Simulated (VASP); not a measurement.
Output of a VASP run:

**OSZICAR**
```
       N       E                     dE             d eps       ncg     rms          rms(c)
DAV:   1     0.240085876618E+03    0.24009E+03   -0.20944E+04  1572   0.999E+02
DAV:   2    -0.451883471448E+02   -0.28527E+03   -0.28053E+03  1951   0.257E+02
DAV:   3    -0.620756627143E+02   -0.16887E+02   -0.16731E+02  1832   0.596E+01
DAV:   4    -0.624459983738E+02   -0.37034E+00   -0.36963E+00  1935   0.101E+01
DAV:   5    -0.624549116896E+02   -0.89133E-02   -0.89096E-02  1888   0.138E+00    0.693E+01
DAV:   6    -0.596513427260E+02    0.28036E+01   -0.98853E+00  1729   0.110E+01    0.481E+01
DAV:   7    -0.594856733096E+02    0.16567E+00   -0.31827E+00  1935   0.836E+00    0.455E+00
DAV:   8    -0.593975535456E+02    0.88120E-01   -0.62346E-01  1806   0.386E+00    0.309E+00
DAV:   9    -0.593940591567E+02    0.34944E-02   -0.98786E-02  2032   0.127E+00    0.960E-01
DAV:  10    -0.593933412980E+02    0.71786E-03   -0.11587E-02  1856   0.466E-01    0.765E-01
DAV:  11    -0.593932048000E+02    0.13650E-03   -0.20329E-03  1880   0.206E-01    0.149E-01
DAV:  12    -0.593931617289E+02    0.43071E-04   -0.28933E-04  1856   0.832E-02    0.619E-02
DAV:  13    -0.593931658121E+02   -0.40832E-05   -0.38619E-05  1888   0.268E-02    0.420E-02
DAV:  14    -0.593931658727E+02   -0.60556E-07   -0.26204E-06  1352   0.830E-03
   1 F= -.59393166E+02 E0= -.59393166E+02  d E =-.292051E-11
```

### OUTCAR
```
------------------------ aborting loop because EDIFF is reached ----------------------------------------
  FORCE on cell =-STRESS in cart. coord.  units (eV):
  Direction    XX          YY          ZZ          XY          YZ          ZX
  --------------------------------------------------------------------------------------
  Total       -1.5753033     -4.1234154     -3.9392902     -0.0086199      0.5707078     -0.9477107
  in kB      -15.2056137    -39.8012647    -38.0239957     -0.0832040      5.5087566     -9.1477772
  external PRESSURE =     -31.0102914 kB  Pullay stress =       0.0000000 kB
  volume of cell :      165.99
      direct lattice vectors                 reciprocal lattice vectors
     5.113987000  0.000000000  0.000000000     0.195542147  0.000000000  0.025942245
     0.000000000  3.584844000  0.000000000     0.000000000  0.278952166  0.000000000
    -1.201180000  0.000000000  9.054009000     0.000000000  0.000000000  0.110448311
 POSITION                                       TOTAL-FORCE (eV/Angst)
 -----------------------------------------------------------------------------------
      0.66606      2.71296      5.82847         0.050755     -0.252636      1.337873
      3.31606      0.90768      3.22926        -1.154947     -0.097410     -1.242540
      4.20965      2.68876      1.62711         1.132636      0.009252      0.133061
     -0.34756      0.86794      7.45207        -0.354994      0.130019     -0.466386
      0.69388      0.91387      4.06116         0.187438     -0.062459     -0.374614
      3.23050      2.67932      5.00239         0.127423      0.120350      0.284331
      1.69109      0.87632      7.46374         0.314359      0.135398     -0.517194
      2.19154      2.69252      1.55184        -0.302671      0.017485      0.845470
 -----------------------------------------------------------------------------------
    total drift:                               -0.000726      0.000470      0.000210
  FREE ENERGIE OF THE ION-ELECTRON SYSTEM (eV)
  ---------------------------------------------------
  free  energy   TOTEN  =       -59.3931658727 eV

  energy  without entropy=      -59.3931658727  energy(sigma->0) =      -59.39316587
```
(Selected blocks of OUTCAR.)

File POSCAR:
```
HfS3
1
    5.1139870000     0.0000000000     0.0000000000
    0.0000000000     3.5848440000     0.0000000000
   -1.2011800000     0.0000000000     9.0540090000
Hf S
2 6
Direct
  0.2814470000   0.7567860000   0.6437450000
  0.7322030000   0.2532000000   0.3566660000
  0.8653750000   0.7500360000   0.1797120000
  0.1253600000   0.2421130000   0.8230690000
  0.2410390000   0.2549270000   0.4485480000
  0.7614730000   0.7474010000   0.5525060000
  0.5243060000   0.2444510000   0.8243570000
  0.4687960000   0.7510850000   0.1713980000
```

### Question
Reconstruct the remaining input files.

### Answer
Several could match; the one computed here: the input of the run itself, LDA (Ceperley-Alder, Perdew-Zunger), plane waves, VASP's LDA PAW potentials (set 64).

INCAR:
```
ISIF = 2
LMAXMIX = 6
ALGO = Normal   ! blocked Davidson
EDIFF = 1E-6
PREC = Accurate
LREAL = .False.   ! projection in real space or not
ENCUT = 300   ! plane-wave cut-off (eV)
LWAVE = .False.
LASPH = .True.   ! aspherical one-centre terms
NELM = 100   ! most electronic steps
ISMEAR = 0
LCHARG = .False.
SYSTEM = HfS3
SIGMA = 0.01   ! width (eV)
```

### KPOINTS
```
Automatic mesh
0
Gamma
4 5 2
0 0 0
```

POTCAR, in this order: Hf_pv S (LDA.64 set). Program: vasp_std.

At this cut-off the stress carries a Pulay error, which pulls relaxed volumes low.

The structure comes from a computed database's HfS3 entry; how it stands against other phases isn't given here. The cell was not relaxed at this level, atoms are displaced from their ideal sites.
